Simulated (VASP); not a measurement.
These are PBE GGA with D3 dispersion (Becke-Johnson damping), VASP's PBE PAW potentials (set 64) (plane waves; VASP 6.6.1) values and carry that method's errors.

A VASP calculation is set up with these files.

File KPOINTS:
```
k-points along high-symmetry lines
10
Line-mode
Reciprocal
  0.000000   0.000000   0.000000 ! GAMMA
  0.000000   0.000000   0.500000 ! X

  0.000000   0.000000   0.500000 ! X
  0.250000   0.250000   0.250000 ! P

  0.250000   0.250000   0.250000 ! P
  0.000000   0.500000   0.000000 ! N

  0.000000   0.500000   0.000000 ! N
  0.000000   0.000000   0.000000 ! GAMMA

  0.000000   0.000000   0.000000 ! GAMMA
  0.500000   0.500000  -0.500000 ! M

  0.500000   0.500000  -0.500000 ! M
  0.312926   0.687074  -0.312926 ! S

 -0.312926   0.312926   0.312926 ! S_0
  0.000000   0.000000   0.000000 ! GAMMA

  0.000000   0.000000   0.500000 ! X
 -0.125853   0.125853   0.500000 ! R

  0.500000   0.500000  -0.125853 ! G
  0.500000   0.500000  -0.500000 ! M
```

**INCAR**
```
SYSTEM = ZnCu2SnSe4
PREC = Accurate; ENCUT = 400; LREAL = .FALSE.
LASPH = .TRUE.; ICHARG = 11
EDIFF = 1E-7; NELM = 100; ALGO = Normal
LMAXMIX = 4
ISMEAR = 0; SIGMA = 0.05
GGA = PE; IVDW = 12
LWAVE = .FALSE.; LCHARG = .FALSE.; LORBIT = 11
```

**POSCAR**
```
ZnCu2SnSe4
6.9718460
 -0.4067233960   0.4067233960   0.8180171528
  0.4067233960  -0.4067233960   0.8180171528
  0.4067233960   0.4067233960  -0.8180171528
Sn Se Cu Zn
1 4 2 1
Cartesian
  0.0000000000   0.0000000000   0.8180171528
  0.2115731748   0.2115731748   0.5966239888
  0.2115731748  -0.2115731748   1.0394103168
  0.1951502212   0.1951502212  -0.2213931640
 -0.2115731748   0.2115731748   1.0394103168
 -0.0000000000   0.4067233960   0.4090085764
  0.4067233960   0.0000000000   0.4090085764
  0.0000000000   0.0000000000   0.0000000000
```

POTCAR, in this order: Sn_d Se Cu Zn (PBE.64 set). Program: vasp_std. Read from the step before: CHGCAR.

Output

**OSZICAR**
```
       N       E                     dE             d eps       ncg     rms          rms(c)
DAV:   1     0.633579502123E+03    0.63358E+03   -0.27901E+04  7762   0.172E+03
DAV:   2     0.738576983448E+02   -0.55972E+03   -0.54678E+03  7754   0.450E+02
DAV:   3    -0.222296431187E+02   -0.96087E+02   -0.93651E+02  9315   0.189E+02
DAV:   4    -0.284625939030E+02   -0.62330E+01   -0.61704E+01  9461   0.473E+01
DAV:   5    -0.287268298150E+02   -0.26424E+00   -0.26373E+00 11090   0.108E+01
DAV:   6    -0.287342358218E+02   -0.74060E-02   -0.74040E-02 11190   0.148E+00
DAV:   7    -0.287343892366E+02   -0.15341E-03   -0.15340E-03 11490   0.229E-01
DAV:   8    -0.287343924856E+02   -0.32489E-05   -0.32487E-05 10799   0.325E-02
DAV:   9    -0.287343925884E+02   -0.10288E-06   -0.10321E-06 10805   0.556E-03
DAV:  10    -0.287343925908E+02   -0.24002E-08   -0.22544E-08  6332   0.101E-03
   1 F= -.31551539E+02 E0= -.31548442E+02  d E =-.619389E-02
```

File OUTCAR:
```
 val. band max:        4.0787732503   @ k =   0.0000   0.0000   0.0556

 cond. band min:       4.0822696663   @ k =   0.0000   0.0000   0.5000



 k-point     1 :       0.0000    0.0000    0.0000
  band No.  band energies     occupation
      1     -18.2309      2.00000
      2     -18.2309      2.00000
      3     -18.2200      2.00000
      4     -18.1783      2.00000
      5     -18.1668      2.00000
      6     -10.3568      2.00000
      7      -9.1200      2.00000
      8      -9.0986      2.00000
      9      -9.0986      2.00000
     10      -3.9549      2.00000
     11      -3.1522      2.00000
     12      -3.1522      2.00000
     13      -3.1298      2.00000
     14      -3.0784      2.00000
     15      -2.9500      2.00000
     16      -1.7324      2.00000
     17      -1.0364      2.00000
     18      -0.9021      2.00000
     19      -0.0386      2.00000
     20      -0.0386      2.00000
     21       0.1635      2.00000
     22       0.3866      2.00000
     23       0.3866      2.00000
     24       0.6541      2.00000
     25       1.2214      2.00000
     26       1.2214      2.00000
     27       1.8764      2.00000
     28       1.9216      2.00000
     29       1.9978      2.00000
     30       1.9978      2.00000
     31       2.0406      2.00000
     32       2.2941      2.00000
     33       2.2989      2.00000
     34       3.7302      2.00000
     35       4.0048      1.96812
     36       4.0874      0.84895
     37       4.0874      0.84894
     38       5.7157      0.00000
     39       6.7225      0.00000
     40       7.3761      0.00000
     41       7.3761      0.00000
     42       7.7559      0.00000
     43       8.7928      0.00000

 k-point     2 :       0.0000    0.0000    0.0556
  band No.  band energies     occupation
      1     -18.2309      2.00000
      2     -18.2309      2.00000
      3     -18.2200      2.00000
      4     -18.1783      2.00000
      5     -18.1667      2.00000
      6     -10.3419      2.00000
...
```

The density is held fixed in this step, so its total energy and stress have no physical meaning. Unless said otherwise, spin-orbit coupling is left out, though it shifts the bands of the heavy elements here.

The structure comes from a measured ZnCu2SnSe4 entry (I-42m) of the Crystallography Open Database, whose conditions weren't checked. It was relaxed first.
